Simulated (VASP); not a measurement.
Level of theory: HSE06 screened hybrid, VASP's PBE PAW potentials (set 64) (plane waves; VASP 6.6.1).

VASP ran on this input.

**KPOINTS**
```
Automatic mesh
0
gamma
1 1 1
```

### POSCAR
```
Si63
1
   10.9370747000     0.0000000000     0.0000000000
    0.0000000000    10.9370747000     0.0000000000
    0.0000000000     0.0000000000    10.9370747000
Si
63
Direct
  0.4999708442   0.0004576767   0.0000437874
  0.6246196864   0.1256807476   0.1259220884
  0.7496999949   0.2502660777   0.0003370701
  0.8742040972   0.3755622679   0.1258449964
  0.7497166722   0.0001146852   0.2504766924
  0.8741241730   0.1259154932   0.3756388758
  0.0001056288   0.0002037527   0.0002021270
  0.1253233376   0.1251817621   0.1253785340
  0.2504636979   0.2505360595   0.9998645561
  0.3755808792   0.3753300365   0.1257526095
  0.5000348987   0.5001192002   0.0002537606
  0.6247535760   0.6246372836   0.1257119517
  0.7495984659   0.7497210700   0.9997193995
  0.8750100416   0.8749608478   0.1250162054
  0.2506791792   0.9998616232   0.2507689420
  0.3754950958   0.1258982705   0.3755513451
  0.5008200934   0.2522989706   0.2523446964
  0.6195425013   0.3804578508   0.3805037994
  0.7475727212   0.4992148798   0.2524950529
  0.8746115974   0.6242659112   0.3751323008
  0.5000003398   0.0002529340   0.5000904518
  0.6246693535   0.1257328171   0.6246578591
  0.7475659249   0.2524683992   0.4993156423
  0.8746440957   0.3750528181   0.6243765869
  0.7495283134   0.9996756204   0.7496231976
  0.8749347104   0.1249726969   0.8749572466
  0.9997162988   0.5000403594   0.0001710048
  0.1255451308   0.6245153400   0.1256954244
  0.2502910004   0.7497596964   0.0003313138
  0.3756477539   0.8746116062   0.1255728578
  0.9998242764   0.2505403887   0.2505560645
  0.1257036723   0.3753926400   0.3755567823
  0.2520452014   0.5005540846   0.2520078192
  0.3794449163   0.6206283584   0.3793628120
  0.4993983496   0.7479752485   0.2520193362
  0.6242975946   0.8745821234   0.3752630682
  0.9996402230   0.0002153288   0.4999845333
  0.1255298293   0.1255003030   0.6245406688
  0.2520431574   0.2521136698   0.5008276892
  0.3799439848   0.3799863604   0.6200203203
  0.6233367873   0.6232186040   0.6235513665
  0.7485450942   0.7484183084   0.4996821093
  0.8743923388   0.8744621713   0.6244092176
  0.2503736548   0.0001393159   0.7496777807
  0.3755315754   0.1258739976   0.8742124665
  0.4993892398   0.2523487246   0.7477494536
  0.6243515640   0.3750844074   0.8748052259
  0.7486022845   0.4994989648   0.7486897964
  0.8744605034   0.6245507952   0.8744852721
  0.0002563154   0.7497627209   0.2504458829
  0.1255141626   0.8745879437   0.3757966894
  0.0001672640   0.5000315216   0.5001661104
  0.1256774082   0.6246080406   0.6247998789
  0.2520902411   0.7478949019   0.4994139554
  0.3752203487   0.8745436720   0.6243527720
  0.0002869761   0.2503394720   0.7497918740
  0.1255414597   0.3757089835   0.8745687002
  0.2522760499   0.4992708771   0.7477987716
  0.3750405924   0.6243817723   0.8747265165
  0.4996575208   0.7485016917   0.7487303733
  0.6243209308   0.8746662576   0.8746647635
  0.9997064921   0.7496939227   0.7496434607
  0.1249508874   0.8749916728   0.8750530926
```

### INCAR
```
SYSTEM = Si63
PREC = Normal
ENCUT = 400
EDIFF = 1E-5
NELM = 50
ALGO = Normal
LREAL = Auto
LASPH = .TRUE.
ISMEAR = 0
SIGMA = 0.05
GGA = PE
LWAVE = .FALSE.
LCHARG = .FALSE.
NELMIN = 4
ISYM = 0
NELECT = 253.0
ISPIN = 2
NUPDOWN = 1
MAGMOM = 63*0.0159
LORBIT = 10
HFSCREEN = 0.2
AEXX = 0.25
LHFCALC = .TRUE.
PRECFOCK = Fast
ISIF = 0
```

POTCAR, in this order: Si (PBE.64 set). Program: vasp_gam. Read from the step before: WAVECAR.

Output of the run:

**OSZICAR**
```
       N       E                     dE             d eps       ncg     rms          rms(c)
DAV:   1    -0.380902216586E+03   -0.38090E+03   -0.12473E+01   636   0.805E+00    0.192E+01
DAV:   2    -0.381047252984E+03   -0.14504E+00   -0.37426E-01   722   0.127E+00    0.125E+01
DAV:   3    -0.381043181208E+03    0.40718E-02   -0.28145E-02   690   0.285E-01    0.745E+00
DAV:   4    -0.381038077579E+03    0.51036E-02   -0.57904E-03   706   0.138E-01    0.430E+00
DAV:   5    -0.381035995406E+03    0.20822E-02   -0.14822E-03   714   0.721E-02    0.246E+00
DAV:   6    -0.381035225807E+03    0.76960E-03   -0.37951E-04   706   0.378E-02    0.141E+00
DAV:   7    -0.381034974415E+03    0.25139E-03   -0.12026E-04   714   0.212E-02    0.809E-01
DAV:   8    -0.381034892479E+03    0.81936E-04   -0.42211E-05   594   0.129E-02    0.464E-01
DAV:   9    -0.381034870618E+03    0.21860E-04   -0.16751E-05   418   0.851E-03    0.264E-01
DAV:  10    -0.381034867243E+03    0.33752E-05   -0.73905E-06   386   0.584E-03
   1 F= -.38103487E+03 E0= -.38103487E+03  d E =-.290028E-12  mag=     1.0000
```

File OUTCAR:
```
------------------------ aborting loop because EDIFF is reached ----------------------------------------
  volume of cell :     1308.29
      direct lattice vectors                 reciprocal lattice vectors
    10.937074700  0.000000000  0.000000000     0.091432127  0.000000000  0.000000000
     0.000000000 10.937074700  0.000000000     0.000000000  0.091432127  0.000000000
     0.000000000  0.000000000 10.937074700     0.000000000  0.000000000  0.091432127
 POSITION                                       TOTAL-FORCE (eV/Angst)
 -----------------------------------------------------------------------------------
      5.46822      0.00501      0.00048        -0.003225      0.003436      0.006946
      6.83151      1.37458      1.37722        -0.024246      0.014175      0.001756
      8.19952      2.73718      0.00369         0.002725     -0.010992     -0.000872
      9.56124      4.10755      1.37638        -0.012045      0.008497      0.010613
      8.19971      0.00125      2.73948         0.002926      0.005086     -0.014609
      9.56036      1.37715      4.10839        -0.011827      0.007745      0.003096
      0.00116      0.00223      0.00221         0.008849      0.004705      0.006001
      1.37067      1.36912      1.37127         0.012089      0.018482      0.014101
      2.73934      2.74013     10.93559        -0.009209     -0.010606      0.008312
      4.10776      4.10501      1.37537        -0.042327     -0.032865      0.005436
      5.46892      5.46984      0.00278         0.001968      0.000253      0.001000
      6.83298      6.83170      1.37492         0.040352      0.039438      0.015313
      8.19841      8.19976     10.93401        -0.001017     -0.005314      0.017473
      9.57005      9.56951      1.36731        -0.016902     -0.013488      0.016783
      2.74170     10.93556      2.74268        -0.014188      0.005109     -0.013698
      4.10682      1.37696      4.10743        -0.039484      0.004360     -0.036258
      5.47751      2.75941      2.75991         0.092921      0.000000      0.003968
      6.77598      4.16110      4.16160         0.056303     -0.095391     -0.094324
      8.17626      5.45995      2.76156        -0.009693     -0.060516     -0.010034
      9.56569      6.82764      4.10285        -0.007723      0.030168     -0.031411
      5.46854      0.00277      5.46953         0.005985      0.001024      0.004512
      6.83206      1.37515      6.83193         0.037463      0.012098      0.039958
      8.17618      2.76127      5.46105        -0.015045     -0.004982     -0.064186
      9.56605      4.10198      6.82885        -0.012694     -0.032205      0.033945
      8.19765     10.93353      8.19868         0.004970      0.017762      0.001113
      9.56923      1.36684      9.56947        -0.014380      0.014810     -0.012788
     10.93397      5.46898      0.00187         0.012368      0.004679      0.007351
      1.37310      6.83037      1.37474         0.008780     -0.021679      0.005771
      2.73745      8.20018      0.00362        -0.011349      0.000761     -0.001691
      4.10849      9.56569      1.37340         0.006738     -0.015507      0.011276
     10.93515      2.74018      2.74035         0.004722     -0.012408     -0.008526
      1.37483      4.10570      4.10749         0.006903     -0.029970     -0.037221
      2.75664      5.47460      2.75623         0.001145      0.090923      0.005892
      4.15002      6.78786      4.14912        -0.075690      0.039281     -0.075421
      5.46196      8.18066      2.75635        -0.068275     -0.016302      0.000119
      6.82799      9.56537      4.10428         0.032546     -0.008448     -0.033066
     10.93314      0.00236      5.46837         0.013001      0.004395      0.003445
      1.37293      1.37261      6.83065         0.012308      0.016927     -0.014585
      2.75661      2.75739      5.47759         0.005575     -0.001235      0.090841
      4.15548      4.15594      6.78121        -0.082592     -0.089306      0.051783
      6.81748      6.81619      6.81983         0.142084      0.142510      0.135171
      8.18689      8.18551      5.46506        -0.000661      0.004958      0.046196
      9.56329      9.56406      6.82921        -0.005272     -0.004158      0.007404
      2.73836      0.00152      8.19928        -0.015416      0.002110      0.004248
      4.10722      1.37669      9.56133         0.003771      0.009687     -0.009608
      5.46186      2.75996      8.17819        -0.070791     -0.005848     -0.014419
      6.82858      4.10233      9.56781         0.025958     -0.030158     -0.015260
      8.18752      5.46306      8.18848         0.007800      0.048818      0.006468
      9.56404      6.83076      9.56431        -0.011698      0.002865     -0.005904
      0.00280      8.20021      2.73915        -0.001496     -0.001681     -0.012104
      1.37276      9.56543      4.11012         0.011002     -0.016073      0.000804
      0.00183      5.46888      5.47035         0.001498      0.003946     -0.001015
      1.37454      6.83138      6.83348         0.014426      0.040871      0.035078
      2.75713      8.17978      5.46213        -0.006947     -0.016255     -0.065934
      4.10381      9.56495      6.82859        -0.033907     -0.008467      0.034000
      0.00314      2.73798      8.20053        -0.004166     -0.013129     -0.001211
      1.37306      4.10916      9.56522         0.011133      0.008474     -0.017748
      2.75916      5.46056      8.17873        -0.010008     -0.063787     -0.002557
      4.10185      6.82891      9.56695        -0.033825      0.022163     -0.012919
      5.46479      8.18642      8.18892         0.042469      0.013839      0.003493
      6.82824      9.56629      9.56627         0.002179     -0.008473     -0.011414
     10.93386      8.19946      8.19891         0.016656     -0.003525     -0.002817
      1.36660      9.56985      9.57052         0.016485     -0.011587     -0.018062
 -----------------------------------------------------------------------------------
    total drift:                               -0.013565     -0.018121      0.008448
  FREE ENERGIE OF THE ION-ELECTRON SYSTEM (eV)
  ---------------------------------------------------
  free  energy   TOTEN  =      -381.0348672432 eV

  energy  without entropy=     -381.0348672432  energy(sigma->0) =     -381.03486724

  exchange ACFDT corr.  =         0.00000000  see jH, gK, PRB 81, 115126

 total charge

# of ion       s       p       d       tot
------------------------------------------
    1        0.756   0.958   0.000   1.714
    2        0.753   0.958   0.000   1.710
    3        0.748   0.965   0.000   1.714
    4        0.753   0.957   0.000   1.710
    5        0.748   0.965   0.000   1.714
    6        0.753   0.957   0.000   1.710
    7        0.749   0.966   0.000   1.715
    8        0.749   0.962   0.000   1.711
    9        0.748   0.965   0.000   1.713
   10        0.749   0.967   0.000   1.716
   11        0.748   0.968   0.000   1.717
   12        0.750   0.966   0.000   1.716
   13        0.748   0.965   0.000   1.714
   14        0.749   0.963   0.000   1.712
   15        0.748   0.965   0.000   1.713
   16        0.749   0.967   0.000   1.717
   17        0.750   0.957   0.000   1.707
   18        0.795   0.875   0.000   1.671
   19        0.750   0.956   0.000   1.706
   20        0.749   0.967   0.000   1.717
   21        0.748   0.968   0.000   1.717
   22        0.750   0.967   0.000   1.716
   23        0.750   0.957   0.000   1.707
   24        0.749   0.968   0.000   1.717
   25        0.748   0.965   0.000   1.713
...
```
(Selected blocks of OUTCAR.)

The cell is charged, with a uniform compensating background. The supercell is sampled at Γ alone, which is coarse: total energies, pressure and levels can be off, energies of defects by several tenths of an eV.

The cell is a supercell with a defect, built from Si (diamond): vac_Si, charge -1. The cell's shape comes from a PBE relaxation. The atoms were held fixed in this HSE06 run, and forces of up to 0.24 eV/Å remain beside the vacancy. Its four neighbours keep a nearly threefold arrangement, without the pairing (Jahn–Teller) distortion known for the negative vacancy in silicon, so the energy and spin density aren't those of its ground-state structure.
